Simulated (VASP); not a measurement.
# LaS (rocksalt type) (Fm-3m) in VASP: further runs, part 2 of 2

VASP 6.6.1. The steps go on from the part before.

## 3. Single point, PBEsol (25.16 Å³/atom)

This run uses another cell than the first one, of 25.16 Å³/atom.

The input, INCAR:

```
PREC     = Accurate       # precision mode
ENCUT    = 500            # plane-wave cutoff, eV
EDIFF    = 1E-6           # SCF threshold, eV
ISMEAR   = -1             # smearing method
SIGMA    = 0.05           # smearing width, eV
LREAL    = F              # projectors in reciprocal space
LASPH    = T              # aspherical terms in the spheres
NELM     = 200            # most SCF steps
ALGO     = Normal         # electronic algorithm
ISIF     = 2              # what is computed and relaxed
LWAVE    = F              # write WAVECAR
LCHARG   = F              # write CHGCAR
GGA      = PS             # functional
NBANDS   = 16             # bands
GGA_COMPAT= F            
LMAXMIX  = 6              # l up to which the mixer works
```

The input, KPOINTS:

```
regular mesh
0
Gamma
  12 12 12
```

The input, POSCAR:

```
LaS
1.0
    0.0000000000      2.9301081580      2.9301081580
    2.9301081580      0.0000000000      2.9301081580
    2.9301081580      2.9301081580      0.0000000000
La S
1 1
Direct
    0.0000000000      0.0000000000      0.0000000000
    0.5000000000      0.5000000000      0.5000000000
```

Potentials or basis: VASP PAW PBE potentials, release 64 (La, S).

Command:

```bash
$ cat potpaw_PBE.64/La/POTCAR potpaw_PBE.64/S/POTCAR > POTCAR
$ mpirun -np 1 vasp_std > vasp.out
```

OUTCAR:

```text
PREC = Accurate
   ENCUT = 500
   EDIFF = 1E-6
   ISMEAR = -1
   LREAL = F
   LASPH = T
   NELM = 200
   ISIF = 2
   GGA = PS

 ion  position               nearest neighbor table
   1  0.000  0.000  0.000-   2 2.93   2 2.93   2 2.93   2 2.93   2 2.93   2 2.93
   2  0.500  0.500  0.500-   1 2.93   1 2.93   1 2.93   1 2.93   1 2.93   1 2.93

  LATTYP: Found a face centered cubic cell.
 ALAT       =     5.8602163160

  Lattice vectors:

 A1 = (   0.0000000000,   2.9301081580,   2.9301081580)
 A2 = (   2.9301081580,   0.0000000000,   2.9301081580)
 A3 = (   2.9301081580,   2.9301081580,   0.0000000000)

Analysis of symmetry for initial positions (statically):
=====================================================================
 Subroutine PRICEL returns:
 Original cell was already a primitive cell.

 Routine SETGRP: Setting up the symmetry group for a
 face centered cubic supercell.

 Subroutine GETGRP returns: Found 48 space group operations
 (whereof 48 operations were pure point group operations)
 out of a pool of 48 trial point group operations.

The static configuration has the point symmetry O_h .

Analysis of symmetry for dynamics (positions and initial velocities):
=====================================================================
 Subroutine PRICEL returns:
 Original cell was already a primitive cell.

 Routine SETGRP: Setting up the symmetry group for a
 face centered cubic supercell.

 Subroutine GETGRP returns: Found 48 space group operations
 (whereof 48 operations were pure point group operations)
 out of a pool of 48 trial point group operations.

The dynamic configuration has the point symmetry O_h .

 Subroutine INISYM returns: Found 48 space group operations
 (whereof 48 operations are pure point group operations),
 and found     1 'primitive' translations
[... 108 lines left out ...]
   EMIN   =  10.00;   EMAX   =-10.00  energy-range for DOS
   EFERMI =   0.00;   METHOD = LEGACY
   ISMEAR =    -1;   SIGMA  =   0.05  broadening in eV -4-tet -1-fermi 0-gaus
   EFERMI_NEDOS =   21; number of points for ismear=-14 and -15
   IALGO  =     38    algorithm
   IMIX   =      4    mixing-type and parameters
     AMIX     =   0.40;   BMIX     =  1.00
     AMIX_MAG =   1.60;   BMIX_MAG =  1.00
  volume/ion in A,a.u.               =      25.16       169.76
  Fermi-wavevector in a.u.,A,eV,Ry     =   1.140243  2.154747 17.689676  1.300155
  Thomas-Fermi vector in A             =   2.276946
   LORBIT       =      0    0 simple, 1 ext, 2 COOP (PROOUT), +10 PAW based schemes
   GGA     = PS    functional components
   LHFCALC =     F    Hartree Fock is set to
   AEXX    =    0.0000 exact exchange contribution
   IVDW    =     0    specifies the selected vdW correction
   LEPSILON=     F    determine dielectric tensor
   LRPA    =     F    only Hartree local field effects (RPA)
 non-spin polarized calculation
  energy-cutoff  :      500.00
  volume of cell :       50.31
 maximum number of plane-waves:      1303
   NGX = 15   NGY = 15   NGZ = 15

 number of electron      16.9999997 magnetization

 Free energy of the ion-electron system (eV)
  ---------------------------------------------------
  ext. energy  EPLUGINS =         0.00000000
  ---------------------------------------------------
  free energy    TOTEN  =       -14.19516232 eV

  energy without entropy =      -14.18691073  energy(sigma->0) =      -14.19103652

 E-fermi :   8.7379     XC(G=0): -10.2271

 val. band max:        8.6998722134   @ k =  -0.1667   0.2500   0.0833
 cond. band min:       8.7405213558   @ k =  -0.3333   0.4167   0.1667
 fundamental gap:      0.0406491424
 Fermi energy:         8.7378920568

 k-point     1 :       0.0000    0.0000    0.0000
  band No.  band energies     occupation
      1     -24.2847      2.00000
      2      -7.7970      2.00000
      3      -7.7970      2.00000
      4      -7.7970      2.00000
      5      -5.1123      2.00000
      6       5.5164      2.00000
[... 433 lines left out ...]
      3      -8.0193      2.00000
      4      -7.8877      2.00000
      5      -3.8629      2.00000
      6       3.3706      2.00000
[... 8 lines left out ...]
     15      10.8458      0.00000
     16      11.4054      0.00000

 [... further k-points ...]

------------------------ aborting loop because EDIFF is reached ----------------------------------------

  FORCE on cell =-STRESS in cart. coord.  units (eV):
  Direction    XX          YY          ZZ          XY          YZ          ZX
  --------------------------------------------------------------------------------------
  -------------------------------------------------------------------------------------
  Total       -0.7767385     -0.7767385     -0.7767385      0.0000000      0.0000000      0.0000000
  in kB      -24.7345761    -24.7345761    -24.7345761      0.0000000      0.0000000      0.0000000
  external PRESSURE =     -24.7345761 kB  Pullay stress =       0.0000000 kB

 VOLUME and BASIS-vectors are now :
 -----------------------------------------------------------------------------
  energy-cutoff  :      500.00
  volume of cell :       50.31
      direct lattice vectors                 reciprocal lattice vectors
     0.000000000  2.930108158  2.930108158    -0.170642165  0.170642165  0.170642165
     2.930108158  0.000000000  2.930108158     0.170642165 -0.170642165  0.170642165
     2.930108158  2.930108158  0.000000000     0.170642165  0.170642165 -0.170642165

 POSITION                                       TOTAL-FORCE (eV/Angst)
 -----------------------------------------------------------------------------------
      0.00000      0.00000      0.00000         0.000000     -0.000000     -0.000000
      2.93011      2.93011      2.93011        -0.000000      0.000000      0.000000
 -----------------------------------------------------------------------------------
    total drift:                               -0.000000      0.000000      0.000000

  FREE ENERGIE OF THE ION-ELECTRON SYSTEM (eV)
  ---------------------------------------------------
  free  energy   TOTEN  =       -14.1951623219 eV

  energy  without entropy=      -14.1869107255  energy(sigma->0) =      -14.19103652
```

Run time: 2.5 min. Hardware: 1 thread of Intel Xeon 8259CL, shared host; peak memory 0.22 GiB.

What came out:

```yaml
Free_energy: -14.1952 eV
Pressure: -2.5 GPa
Band_gap_on_the_k_mesh: zero (an odd number of electrons rules out a gap without spin polarisation)
```

Caveat: the PAW data sets were made with another functional, which shifts forces and pressure a little; spin-orbit coupling is left out, which moves the levels of the heavy elements; an odd number of electrons without spin polarisation forces a metal; a magnetic or distorted state may lie lower.

## 4. Relaxation of cell and atoms, PBEsol

This run uses another cell than the first one, of 21.61 Å³/atom.

The input, INCAR:

```
PREC = Accurate ; ENCUT = 500
EDIFF = 1E-7 ; ISMEAR = -1
SIGMA = 0.05 ; LREAL = F
LASPH = T ; NELM = 200
ALGO = Normal ; ISIF = 3
LWAVE = F ; LCHARG = F
GGA = PS ; IBRION = 2
NSW = 60 ; EDIFFG = -0.005
GGA_COMPAT = F ; NELMIN = 4
LMAXMIX = 6
```

The input, KPOINTS:

```
Automatic mesh
0
Gamma
  12 12 12
```

The input, POSCAR:

```
LaS
1.0
    0.0000000000      2.7854049144      2.7854049144
    2.7854049144      0.0000000000      2.7854049144
    2.7854049144      2.7854049144      0.0000000000
La S
1 1
Direct
    0.0000000000      0.0000000000      0.0000000000
    0.5000000000      0.5000000000      0.5000000000
```

Command:

```bash
$ cat potpaw_PBE.64/La/POTCAR potpaw_PBE.64/S/POTCAR > POTCAR
$ mpirun -np 1 vasp_std > vasp.out
```

Run time: 15 min. Hardware: 1 thread of Intel Xeon 8259CL, shared host; peak memory 0.22 GiB.

It converged, with:

```yaml
Free_energy: -14.2045 eV
Relaxed_volume: 24.42 Å³/atom
Relaxed_cell: a = 4.103 Å, b = 4.103 Å, c = 4.103 Å, α = 60.00°, β = 60.00°, γ = 60.00°
Space_group_after_relaxing_to_0.1_Å: Fm-3m (No. 225)
Energy_gained_by_relaxing: 113.9 meV/atom
Ionic_steps: 17
Pressure_after_relaxing: 0.0 GPa
Band_gap_on_the_k_mesh: zero (an odd number of electrons rules out a gap without spin polarisation)
```

Step by step:
```csv
step,energy change (eV),largest force (eV/Å),pressure (GPa),volume (Å³)
1,0.0000,0.0000,14.48,43.22
2,0.0363,0.0000,-9.49,56.63
3,-0.2276,0.0000,-0.31,49.02
4,-0.2278,0.0000,-0.05,48.88
5,-0.2277,0.0000,0.17,48.76
6,-0.2277,0.0000,0.17,48.76
7,-0.2278,0.0000,0.15,48.77
8,-0.2278,0.0000,0.15,48.77
9,-0.2278,0.0000,0.15,48.77
10,-0.2278,0.0000,0.15,48.77
11,-0.2278,0.0000,0.15,48.77
12,-0.2278,0.0000,0.15,48.77
13,-0.2278,0.0000,0.15,48.77
14,-0.2278,0.0000,0.14,48.78
15,-0.2278,0.0000,0.12,48.79
16,-0.2278,0.0000,0.08,48.81
17,-0.2278,0.0000,0.02,48.84
```

Final structure:
```xyz
2
Lattice="0.0000 2.9013 2.9013 2.9013 0.0000 2.9013 2.9013 2.9013 0.0000" Properties=species:S:1:pos:R:3 pbc="T T T"
La    0.0000    0.0000    0.0000
S     2.9013    2.9013    2.9013
```

Levels at points of the mesh, in eV from the Fermi level:
```tsv
k point	band 6	band 7	band 8	band 9	band 10	band 11
(0.00, 0.00, 0.00)	-3.22	-3.22	-3.22	0.17	0.17	0.17
(0.50, 0.00, 0.00)	-5.81	-4.78	-4.78	1.24	1.69	1.69
(0.50, 0.50, 0.00)	-3.58	-3.24	-3.24	-1.96	1.89	1.91
```

Caveat: the PAW data sets were made with another functional, which shifts forces and pressure a little; spin-orbit coupling is left out, which moves the levels of the heavy elements; an odd number of electrons without spin polarisation forces a metal; a magnetic or distorted state may lie lower.

## 5. Single point, PBEsol

This run uses another cell than the first one, of 25.16 Å³/atom.

The input, INCAR:

```
SYSTEM = LaS
ALGO = Normal ; EDIFF = 1E-6
ENCUT = 520 ; GGA = PS
ISIF = 2 ; ISMEAR = -1
LASPH = .TRUE. ; LCHARG = .FALSE.
LREAL = .FALSE. ; LWAVE = .FALSE.
NBANDS = 16 ; NELM = 100
PREC = Accurate ; SIGMA = 0.05
```

The input, KPOINTS:

```
k-points
0
G
  12 12 12
  0 0 0
```

The input, POSCAR:

```
LaS
1.0
    0.0000000000      2.9301081580      2.9301081580
    2.9301081580      0.0000000000      2.9301081580
    2.9301081580      2.9301081580      0.0000000000
La S
1 1
Direct
    0.0000000000      0.0000000000      0.0000000000
    0.5000000000      0.5000000000      0.5000000000
```

Command:

```bash
$ cat potpaw_PBE.64/La/POTCAR potpaw_PBE.64/S/POTCAR > POTCAR
$ mpirun -np 1 vasp_std > vasp.out
```

Wall time 31 s (1 thread of Intel Xeon 8481C, shared host); peak memory 0.23 GiB.

The run converged. Its results:

```yaml
Free_energy: -14.1953 eV
Pressure: -2.5 GPa
Band_gap_on_the_k_mesh: zero (an odd number of electrons rules out a gap without spin polarisation)
```

Levels at points of the mesh, in eV from the Fermi level:
| k point | band 6 | band 7 | band 8 | band 9 | band 10 | band 11 |
| --- | --- | --- | --- | --- | --- | --- |
| (0.00, 0.00, 0.00) | -3.22 | -3.22 | -3.22 | 0.18 | 0.18 | 0.18 |
| (0.50, 0.00, 0.00) | -5.75 | -4.71 | -4.71 | 1.17 | 1.59 | 1.59 |
| (0.50, 0.50, 0.00) | -3.66 | -3.28 | -3.28 | -1.89 | 1.77 | 1.79 |

Caveat: the PAW data sets were made with another functional, which shifts forces and pressure a little; spin-orbit coupling is left out, which moves the levels of the heavy elements; an odd number of electrons without spin polarisation forces a metal; a magnetic or distorted state may lie lower.

## 6. Single point, PBEsol

This run uses another cell than the first one, of 25.18 Å³/atom.

The input, INCAR:

```
SYSTEM = LaS
PREC     = Accurate       ! precision mode
ENCUT    = 520            ! plane-wave cutoff, eV
EDIFF    = 1E-6           ! SCF threshold, eV
ISMEAR   = -1             ! smearing method
SIGMA    = 0.05           ! smearing width, eV
LREAL    = .False.        ! projectors in reciprocal space
LASPH    = .True.         ! aspherical terms in the spheres
NELM     = 80             ! most SCF steps
ALGO     = Normal         ! electronic algorithm
ISIF     = 2              ! what is computed and relaxed
LWAVE    = .False.        ! write WAVECAR
LCHARG   = .False.        ! write CHGCAR
GGA      = PS             ! functional
NBANDS   = 16             ! bands
```

The input, KPOINTS:

```
regular mesh
0
Gamma
  12 12 12
  0 0 0
```

The input, POSCAR:

```
LaS
1.0
    0.0000000000      2.9308576699      2.9308576699
    2.9308576699      0.0000000000      2.9308576699
    2.9308576699      2.9308576699      0.0000000000
La S
1 1
Direct
    0.0000000000      0.0000000000      0.0000000000
    0.5000000000      0.5000000000      0.5000000000
```

Potentials or basis: VASP PAW PBE potentials, release 64 (La, S).

Command:

```bash
$ cat potpaw_PBE.64/La/POTCAR potpaw_PBE.64/S/POTCAR > POTCAR
$ mpirun -np 1 vasp_std > vasp.out
```

OUTCAR:

```text
SYSTEM = LaS
   PREC = Accurate
   ENCUT = 520
   EDIFF = 1E-6
   ISMEAR = -1
   LREAL = .False.
   LASPH = .True.
   NELM = 80
   ISIF = 2
   GGA = PS

 ion  position               nearest neighbor table
   1  0.000  0.000  0.000-   2 2.93   2 2.93   2 2.93   2 2.93   2 2.93   2 2.93
   2  0.500  0.500  0.500-   1 2.93   1 2.93   1 2.93   1 2.93   1 2.93   1 2.93

  LATTYP: Found a face centered cubic cell.
 ALAT       =     5.8617153398

  Lattice vectors:

 A1 = (   0.0000000000,   2.9308576699,   2.9308576699)
 A2 = (   2.9308576699,   0.0000000000,   2.9308576699)
 A3 = (   2.9308576699,   2.9308576699,   0.0000000000)

Analysis of symmetry for initial positions (statically):
=====================================================================
 Subroutine PRICEL returns:
 Original cell was already a primitive cell.

 Routine SETGRP: Setting up the symmetry group for a
 face centered cubic supercell.

 Subroutine GETGRP returns: Found 48 space group operations
 (whereof 48 operations were pure point group operations)
 out of a pool of 48 trial point group operations.

The static configuration has the point symmetry O_h .

Analysis of symmetry for dynamics (positions and initial velocities):
=====================================================================
 Subroutine PRICEL returns:
 Original cell was already a primitive cell.

 Routine SETGRP: Setting up the symmetry group for a
 face centered cubic supercell.

 Subroutine GETGRP returns: Found 48 space group operations
 (whereof 48 operations were pure point group operations)
 out of a pool of 48 trial point group operations.

The dynamic configuration has the point symmetry O_h .

 Subroutine INISYM returns: Found 48 space group operations
 (whereof 48 operations are pure point group operations),
 and found     1 'primitive' translations

----------------------------------------------------------------------------------------
[... 110 lines left out ...]
   IALGO  =     38    algorithm
   IMIX   =      4    mixing-type and parameters
     AMIX     =   0.40;   BMIX     =  1.00
     AMIX_MAG =   1.60;   BMIX_MAG =  1.00
  volume/ion in A,a.u.               =      25.18       169.90
  Fermi-wavevector in a.u.,A,eV,Ry     =   1.139952  2.154196 17.680630  1.299490
  Thomas-Fermi vector in A             =   2.276654
   LORBIT       =      0    0 simple, 1 ext, 2 COOP (PROOUT), +10 PAW based schemes
   GGA     = PS    functional components
   LHFCALC =     F    Hartree Fock is set to
   AEXX    =    0.0000 exact exchange contribution
   IVDW    =     0    specifies the selected vdW correction
   LEPSILON=     F    determine dielectric tensor
   LRPA    =     F    only Hartree local field effects (RPA)
 non-spin polarized calculation
  energy-cutoff  :      520.00
  volume of cell :       50.35
 maximum number of plane-waves:      1380
   NGX = 15   NGY = 15   NGZ = 15

 number of electron      16.9999999 magnetization

 Free energy of the ion-electron system (eV)
  ---------------------------------------------------
  ext. energy  EPLUGINS =         0.00000000
  ---------------------------------------------------
  free energy    TOTEN  =       -14.19475033 eV

  energy without entropy =      -14.18648905  energy(sigma->0) =      -14.19061969

 E-fermi :   8.7306     XC(G=0): -10.2237

 val. band max:        8.6926104583   @ k =  -0.1667   0.2500   0.0833
 cond. band min:       8.7331427059   @ k =  -0.3333   0.4167   0.1667
 fundamental gap:      0.0405322475
 Fermi energy:         8.7305751279

 k-point     1 :       0.0000    0.0000    0.0000
  band No.  band energies     occupation
      1     -24.2947      2.00000
      2      -7.8075      2.00000
      3      -7.8075      2.00000
      4      -7.8075      2.00000
      5      -5.1185      2.00000
      6       5.5089      2.00000
[... 433 lines left out ...]
      3      -8.0292      2.00000
      4      -7.8979      2.00000
      5      -3.8720      2.00000
      6       3.3646      2.00000
[... 8 lines left out ...]
     15      10.8351      0.00000
     16      11.3945      0.00000

 [... further k-points ...]

------------------------ aborting loop because EDIFF is reached ----------------------------------------

  FORCE on cell =-STRESS in cart. coord.  units (eV):
  Direction    XX          YY          ZZ          XY          YZ          ZX
  --------------------------------------------------------------------------------------
  -------------------------------------------------------------------------------------
  Total       -0.7954104     -0.7954104     -0.7954104      0.0000000      0.0000000      0.0000000
  in kB      -25.3097400    -25.3097400    -25.3097400      0.0000000      0.0000000      0.0000000
  external PRESSURE =     -25.3097400 kB  Pullay stress =       0.0000000 kB

 VOLUME and BASIS-vectors are now :
 -----------------------------------------------------------------------------
  energy-cutoff  :      520.00
  volume of cell :       50.35
      direct lattice vectors                 reciprocal lattice vectors
     0.000000000  2.930857670  2.930857670    -0.170598527  0.170598527  0.170598527
     2.930857670  0.000000000  2.930857670     0.170598527 -0.170598527  0.170598527
     2.930857670  2.930857670  0.000000000     0.170598527  0.170598527 -0.170598527

 POSITION                                       TOTAL-FORCE (eV/Angst)
 -----------------------------------------------------------------------------------
      0.00000      0.00000      0.00000        -0.000000     -0.000000     -0.000000
      2.93086      2.93086      2.93086         0.000000      0.000000      0.000000
 -----------------------------------------------------------------------------------
    total drift:                                0.000000     -0.000000     -0.000000

  FREE ENERGIE OF THE ION-ELECTRON SYSTEM (eV)
  ---------------------------------------------------
  free  energy   TOTEN  =       -14.1947503311 eV

  energy  without entropy=      -14.1864890524  energy(sigma->0) =      -14.19061969
```

Run time: 34 s. Hardware: 1 thread of Intel Xeon 8481C, shared host; peak memory 0.23 GiB.

Results:

- Free energy: -14.1948 eV
- Pressure: -2.5 GPa
- Band gap on the k mesh: zero (an odd number of electrons rules out a gap without spin polarisation)

Caveat: the PAW data sets were made with another functional, which shifts forces and pressure a little; spin-orbit coupling is left out, which moves the levels of the heavy elements; an odd number of electrons without spin polarisation forces a metal; a magnetic or distorted state may lie lower.

## 7. The runs side by side

| task | cell | cutoff (eV) | gap on the mesh (eV) | pressure (GPa) |
| --- | --- | --- | --- | --- |
| single point | a = 4.104 Å, angles 60.0°, 2 atoms | 500 | none | -0.1 |
| single point | a = 4.144 Å, angles 60.0°, 2 atoms | 500 | none | -2.5 |
| relaxation of cell and atoms | relaxed from a = 3.939 Å, angles 60.0°, 2 atoms | 500 | none | 0.0 |
| single point | a = 4.144 Å, angles 60.0°, 2 atoms | 520 | none | -2.5 |
| single point | a = 4.145 Å, angles 60.0°, 2 atoms | 520 | none | -2.5 |

Alike in all rows: level PBEsol; potentials or basis VASP PAW PBE potentials, release 64 (La, S); no spin polarisation; k mesh 12 × 12 × 12; smearing fermi-dirac 0.05 eV.

Caveats: the PAW data sets were made with another functional, which shifts forces and pressure a little; spin-orbit coupling is left out, which moves the levels of the heavy elements; an odd number of electrons without spin polarisation forces a metal; a magnetic or distorted state may lie lower.

Absolute energies hang on the potentials; compare differences alone.

The gap in the log of VASP goes by the Fermi energy; the results here count the filled bands.